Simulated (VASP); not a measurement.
```xyz
12
Lattice="6.4144 0.0000 0.0087 0.0000 7.9471 0.0000 -1.4200 0.0000 5.7027" Properties=species:S:1:pos:R:3 pbc="T T T"
Si    -0.1212     2.8984     3.4959
Si     5.1155     5.0488     2.2155
Si     4.4055     6.8719     5.0669
Si     0.5889     1.0752     0.6445
S      0.6893     4.7954     2.9347
S      4.3050     3.1517     2.7767
S      3.5950     0.8219     5.6280
S      1.3993     7.1253     0.0834
S      0.8648     1.1598     2.7651
S      4.1295     6.7873     2.9463
S      4.8395     5.1334     0.0949
S      0.1548     2.8138     5.6165
```

Level of theory: r2SCAN meta-GGA, VASP's PBE PAW potentials (set 64) (plane waves; VASP). Settings: 400 eV cut-off, 4×3×5 Γ-centred mesh, tetrahedra with Blöchl corrections, potentials Si S.

Q: Tabulate the total density of states (states/eV per cell) against energy (eV; zero at the valence-band maximum or, without a gap, the Fermi level).

A: 
```
E (eV) | DOS (states/eV)
    -9.98 |  0.00
    -9.54 |  0.00
    -9.10 |  0.00
    -8.67 |  0.00
    -8.23 |  0.02
    -7.79 | ##### 2.56
    -7.35 | ### 1.66
    -6.91 | ####### 3.26
    -6.47 |  0.00
    -6.04 | #### 2.02
    -5.60 | ############# 6.20
    -5.16 | # 0.57
    -4.72 | # 0.29
    -4.28 | #### 1.88
    -3.84 | ############################# 13.9
    -3.41 | ############################ 13.4
    -2.97 |  0.14
    -2.53 | ######################### 11.9
    -2.09 | ############## 6.54
    -1.65 | #################### 9.28
    -1.21 | ################# 7.89
    -0.78 | ############################## 14.3
    -0.34 | ########################### 12.6
     0.10 |  0.00
     0.54 |  0.00
     0.98 |  0.00
     1.42 |  0.00
     1.85 |  0.00
     2.29 |  0.00
     2.73 |  0.00
     3.17 |  0.00
     3.61 |  0.00
     4.05 | ############# 6.27
     4.48 | ###################### 10.3
```
The table stops low in the conduction band because the run held only seven empty bands; higher up, states would be missing, and the last row may already lack some. Within 2 eV below the valence-band maximum the largest weight inside VASP's projection spheres is S p.

The structure comes from a computed database's SiS2 entry (P2_1/c); how it stands against other phases isn't given here. It was relaxed first.
